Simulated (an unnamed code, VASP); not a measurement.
# Ga13P9O42 (amorphous 59Ga2O3-41P2O5 (mol %)): VASP beside the unnamed code, part 2 of 2

Wanted: the spread between two codes on one cell, functional and k mesh. Of the first pair: The structure shown is the start of the unnamed-code relaxation below; VASP solves that cell, so the two are compared at the walk's first step.

VASP 6.6.1 and the unnamed code.

So far. Step 3 (VASP: single point, PBE, start cell, pair 1): The run ends at a pressure of -0.40 GPa, with forces up to 3.7 eV/Å.

### 4. Side by side

Known differences besides the potentials themselves: the cutoff is 420 eV in the unnamed code and 520 eV in VASP (PREC = Accurate, projectors in real space). Total energies have different zeros and are not compared.

Forces on 10 of the 128 atoms, those with the largest forces and the largest differences (eV/Å; atoms numbered as in POSCAR):

```csv
atom,"unnamed code x, y, z","VASP x, y, z"
P28,"-2.875, -0.515, -1.805","-2.814, -0.486, -1.767"
P30,"1.802, 0.754, 2.692","1.742, 0.741, 2.701"
O50,"2.880, -2.203, 0.771","2.762, -2.151, 0.763"
O64,"-0.025, -0.467, -3.332","-0.067, -0.459, -3.196"
O71,"-1.278, -0.951, 0.171","-1.142, -0.885, 0.099"
O73,"0.414, -1.124, -1.600","0.394, -1.010, -1.476"
O82,"2.321, 1.826, -0.571","2.226, 1.735, -0.597"
O84,"0.755, 2.601, -1.950","0.740, 2.518, -1.900"
O103,"1.591, -1.037, 1.136","1.533, -0.888, 1.108"
O105,"-2.316, -1.291, 2.819","-2.255, -1.274, 2.709"
```

The forces differ by 54 meV/Å r.m.s., which is 5.3 % of the r.m.s. force of 1.003 eV/Å (both taken over all components).

### 5. The unnamed code: relaxation, PBE

This run makes the geometry at which the two programs are then compared.

The structure compared here is the end of the unnamed-code relaxation.

This is the run of step 2 again, met here at its other cell.

### 6. VASP: single point, PBE, relaxed atoms in a fixed cell, pair 2

The same cell, functional, mesh and smearing now go to VASP, with its own data sets.

Input file INCAR:

```
SYSTEM = Ga13P9O42
PREC = Accurate
ENCUT = 520
EDIFF = 1E-06
NELM = 120
ISMEAR = 0
SIGMA = 0.05
LREAL = Auto
ALGO = Normal
GGA = PE
NBANDS = 560
LORBIT = 11
LWAVE = .FALSE.
LCHARG = .FALSE.
ISIF = 2
LASPH = .TRUE.
GGA_COMPAT = .FALSE.
EFERMI = MIDGAP
NCORE = 4
```

Input file POSCAR:

```
Ga13P9O42
1.0
   11.4584600000      0.0000000000      0.0000000000
    0.0000000000     11.4584600000      0.0000000000
    0.0000000000      0.0000000000     11.4584600000
Ga P O
26 18 84
Direct
    0.9323400000      0.6398500000      0.5454600000
    0.7794300000      0.3855300000      0.1416900000
    0.5175300000      0.7799300000      0.7742900000
    0.3848100000      0.0946300000      0.6955100000
    0.7356400000      0.8960000000      0.8076600000
    0.8966600000      0.0519200000      0.0073900000
    0.8576800000      0.1481100000      0.7652300000
    0.6499000000      0.6251700000      0.4134400000
    0.2485300000      0.6884000000      0.8723400000
    0.5732600000      0.9320800000      0.5478600000
    0.3125700000      0.9560500000      0.4385500000
    0.4877100000      0.5232900000      0.9022500000
    0.5198500000      0.7762400000      0.0300900000
    0.4633200000      0.3892300000      0.6290200000
    0.2397900000      0.3978200000      0.8135400000
    0.5375000000      0.1240900000      0.3562600000
    0.0835700000      0.5413200000      0.0162400000
    0.7464900000      0.6538600000      0.9938400000
    0.7518400000      0.4159400000      0.8686100000
    0.5993400000      0.2227800000      0.8769800000
    0.2604200000      0.2804500000      0.5035200000
    0.1214000000      0.3812100000      0.2766400000
    0.3090600000      0.1822100000      0.2408200000
    0.2379100000      0.7501500000      0.1932000000
    0.0831300000      0.8470000000      0.9885100000
    0.8669900000      0.0494900000      0.3288500000
    0.6439300000      0.1859900000      0.6115500000
    0.1860200000      0.5288600000      0.5142600000
    0.1272200000      0.9953200000      0.2448700000
    0.1254500000      0.1795100000      0.6915500000
[... 92 atom lines left out ...]
    0.5615800000      0.5237600000      0.6012800000
    0.7639200000      0.7712200000      0.1025000000
    0.1637600000      0.7037500000      0.0301500000
    0.6077300000      0.1080400000      0.9938600000
    0.7446200000      0.6166700000      0.5509900000
    0.7728900000      0.1625900000      0.6295500000
```

Input file KPOINTS:

```
Automatic mesh
0
Gamma
1 1 1
0 0 0
```

Potentials, in the order of the species: Ga_d, P and O (PBE family, release 64).

Launch:

```bash
$ mpirun -np 16 vasp_gam
```

Numbers of over 12 decimals in the logs are rounded to 6 here.

The log of the run:

```text
[... set-up lines as in an earlier step ...]
 entering main loop
       N       E                     dE             d eps       ncg     rms          rms(c)
DAV:   1     0.268218220496E+05    0.26822E+05   -0.34391E+05  1128   0.285E+03
DAV:   2     0.616602446397E+04   -0.20656E+05   -0.19592E+05  1120   0.885E+02
DAV:   3    -0.150349328199E+03   -0.63164E+04   -0.59359E+04  1568   0.369E+02
DAV:   4    -0.920432547213E+03   -0.77008E+03   -0.75889E+03  1552   0.140E+02
[...]
DAV:  19    -0.835005857695E+03   -0.20837E-05   -0.54936E-05  1488   0.201E-02    0.715E-03
DAV:  20    -0.835005858514E+03   -0.81897E-06   -0.21459E-05  1520   0.157E-02    0.325E-03
DAV:  21    -0.835005858729E+03   -0.21429E-06   -0.45302E-06   904   0.104E-02
   1 F= -.83500586E+03 E0= -.83500586E+03  d E =-.199842-128
```

Hardware: 16 MPI ranks of Intel Xeon Platinum 8375C at 2.90GHz (Ice Lake), shared host.

From OUTCAR (step 6):

```text
  FREE ENERGIE OF THE ION-ELECTRON SYSTEM (eV)
  ---------------------------------------------------
  free  energy   TOTEN  =      -835.0058587287 eV

  energy  without entropy=     -835.0058587287  energy(sigma->0) =     -835.00585873
```

The run ends at a pressure of 2.73 GPa, with forces up to 0.14 eV/Å.

### 7. Comparison

Both answers:

```csv
quantity,unnamed code,VASP,difference
gap on the k mesh (eV),1.742,1.713,+0.028
```

Forces on 7 of the 128 atoms, those with the largest forces and the largest differences (eV/Å; atoms numbered as in POSCAR):

```csv
atom,"unnamed code x, y, z","VASP x, y, z"
O51,"0.011, -0.003, 0.000","0.121, -0.049, 0.007"
O58,"0.003, -0.002, -0.006","0.052, 0.095, -0.065"
O66,"0.006, -0.013, -0.004","0.106, -0.064, -0.075"
O73,"0.004, -0.003, 0.001","0.014, 0.058, 0.125"
O81,"0.003, 0.007, -0.003","-0.051, 0.053, 0.105"
O94,"-0.003, -0.008, 0.007","0.015, -0.121, -0.030"
O122,"0.005, -0.005, 0.011","0.053, -0.093, 0.073"
```

The forces differ by 45 meV/Å r.m.s., where the r.m.s. force is 0.008 eV/Å in the unnamed code and 0.046 eV/Å in VASP: the atoms lie near their places of rest in the unnamed code, so a percentage would say little (all taken over all components). A gap on the mesh is an upper bound, since the band edges may lie between its points.

### 8. Outcome

```json
{
  "r.m.s. force difference (single point, PBE, start cell, pair 1)": "5.3 % of the r.m.s. force",
  "r.m.s. force difference (single point, PBE, relaxed atoms in a fixed cell, pair 2)": "45 meV/Å"
}
```

In words: The r.m.s. force difference is 45 meV/Å (single point, PBE, relaxed atoms in a fixed cell, pair 2), beyond the 12 meV/Å picked in this series as the mark of a large difference. What causes the difference of the single point, PBE, start cell, pair 1 pair stays open here. What causes the difference of the single point, PBE, relaxed atoms in a fixed cell, pair 2 pair stays open here. How closely two codes agree says nothing of how well the functional describes the real material.

[Lines on the potential files, build, host, timing and source positions are cut from VASP's logs without a mark.]

[Logs are printed without paths, hosts, clocks, repeated set-up lines and the standing remarks that a program may print on its own settings, such as how far it seeks lower states.]

[Hosts, paths, dates, database ids (printed as entryN), source tags and the programs' standing remarks are cut or masked in the printed files.]

[VASP runs that did not converge can be left out without a line of their own.]
